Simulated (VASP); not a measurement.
Output of a VASP run:

### OSZICAR
```
       N       E                     dE             d eps       ncg     rms          rms(c)
DAV:   1     0.940992589947E+02    0.94099E+02   -0.10450E+04  2812   0.265E+03
DAV:   2    -0.563322801320E+01   -0.99732E+02   -0.93951E+02  2972   0.374E+02
DAV:   3    -0.138794810456E+02   -0.82463E+01   -0.81828E+01  3027   0.955E+01
DAV:   4    -0.140302297703E+02   -0.15075E+00   -0.15058E+00  3168   0.141E+01
DAV:   5    -0.140324397646E+02   -0.22100E-02   -0.22099E-02  3021   0.154E+00    0.748E+00
DAV:   6    -0.121375951814E+02    0.18948E+01   -0.60877E+00  4108   0.470E+01    0.268E+00
DAV:   7    -0.121420956613E+02   -0.45005E-02   -0.33717E-01  2657   0.857E+00    0.174E+00
DAV:   8    -0.121396435325E+02    0.24521E-02   -0.88732E-02  3055   0.446E+00    0.903E-01
DAV:   9    -0.121332502062E+02    0.63933E-02   -0.22288E-02  3988   0.354E+00    0.240E-01
DAV:  10    -0.121336953190E+02   -0.44511E-03   -0.15827E-03  2716   0.564E-01    0.110E-01
DAV:  11    -0.121336274651E+02    0.67854E-04   -0.24820E-04  3933   0.330E-01    0.719E-03
DAV:  12    -0.121336324316E+02   -0.49665E-05   -0.25530E-05  2952   0.677E-02    0.362E-03
DAV:  13    -0.121336324178E+02    0.13788E-07   -0.11738E-06  3100   0.112E-02    0.948E-04
DAV:  14    -0.121336323971E+02    0.20681E-07   -0.57467E-08  1886   0.303E-03
   1 F= -.12133632E+02 E0= -.12133632E+02  d E =-.121336E+02
```

### OUTCAR
```
------------------------ aborting loop because EDIFF is reached ----------------------------------------
  FORCE on cell =-STRESS in cart. coord.  units (eV):
  Direction    XX          YY          ZZ          XY          YZ          ZX
  --------------------------------------------------------------------------------------
  Total       -1.1027556     -1.1027556     -0.7414059      0.0000000      0.0000000     -0.0000000
  in kB      -72.1065012    -72.1065012    -48.4787287      0.0000000      0.0000000     -0.0000000
  external PRESSURE =     -64.2305770 kB  Pullay stress =       0.0000000 kB
  volume of cell :       24.50
      direct lattice vectors                 reciprocal lattice vectors
     0.000000000  2.320572799  2.275071372    -0.215464044  0.215464044  0.219773325
     2.320572799  0.000000000  2.275071372     0.215464044 -0.215464044  0.219773325
     2.320572799  2.320572799  0.000000000     0.215464044  0.215464044 -0.219773325
  FREE ENERGIE OF THE ION-ELECTRON SYSTEM (eV)
  ---------------------------------------------------
  free  energy   TOTEN  =       -12.1336323971 eV

  energy  without entropy=      -12.1336323971  energy(sigma->0) =      -12.13363240

 reached required accuracy - stopping structural energy minimisation
```
(Selected blocks of OUTCAR.)

### POSCAR
```
GaN
1
    0.0000000000     2.3205727994     2.2750713720
    2.3205727994     0.0000000000     2.2750713720
    2.3205727994     2.3205727994     0.0000000000
Ga N
1 1
Direct
  0.0000000000   0.0000000000   0.0000000000
  0.2500000000   0.2500000000   0.2500000000
```

Problem. Reconstruct the remaining input files.

Solution. This is not unique; one that fits is the input of the run itself, PBE GGA, plane waves, VASP's PBE PAW potentials (set 64).

### KPOINTS
```
Automatic
0
gamma
10 10 10
```

### INCAR
```
SYSTEM = GaN
PREC = Accurate; ENCUT = 600; LREAL = F
LASPH = T
EDIFF = 1E-7; NELM = 100; ALGO = Normal
LMAXMIX = 4
ISMEAR = 0; SIGMA = 0.05
GGA = PE
IBRION = 2; NSW = 30; ISIF = 2
EDIFFG = -0.01
LWAVE = F; LCHARG = F
```

POTCAR, in this order: Ga_d N (PBE.64 set). Program: vasp_std.

The compound is GaN in the zinc blende structure, a metastable form; wurtzite is the usual one. This cell was strained or had an atom moved on purpose.
